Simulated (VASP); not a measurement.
MgO (rock salt) is relaxed at rising pressure, each step from the one before. Symmetry mostly holds the structure type, and other phases were not tried. The k-mesh is the same at every pressure.

Given:

```
CELL_PARAMETERS angstrom
      0.00000     2.10500     2.10500
      2.10500     0.00000     2.10500
      2.10500     2.10500     0.00000
ATOMIC_POSITIONS crystal
  Mg 0.00000 0.00000 0.00000
  O  0.50000 0.50000 0.50000
```

These are PBEsol GGA, VASP's PBE PAW potentials (set 64) (plane waves; VASP) values and carry that method's errors. Numerical set-up: 620 eV cut-off, 11×11×11 Γ-centred mesh, Gaussian smearing of 0.050 eV, potentials Mg O.

```
P (GPa)  V (Å³/atom)  H − H(0) (eV/atom)  space group  gap on the mesh (eV)    k-mesh
-------  -----------  ------------------  -----------  --------------------  --------
0               9.33               0.000        Fm-3m                  4.65  11×11×11
5                  ?                   ?        Fm-3m                  4.96  11×11×11
10              8.81               0.566        Fm-3m                  5.22  11×11×11
20              8.42               1.105        Fm-3m                  5.71  11×11×11
30                 ?                   ?        Fm-3m                  6.14  11×11×11
45              7.72               2.362        Fm-3m                  6.71  11×11×11
```

Some entries are withheld; supply them.

- 5, V (Å³/atom): 9.04
- 5, H − H(0) (eV/atom): 0.287
- 30, V (Å³/atom): 8.10
- 30, H − H(0) (eV/atom): 1.621

Pressures at which the relaxation failed are left out.

The compound is MgO in the rock salt structure. At 0 GPa the starting cell already met the relaxation's stopping criterion and was kept as given, with a residual pressure of about −0.3 GPa; at the higher pressures the cell was relaxed at this level.
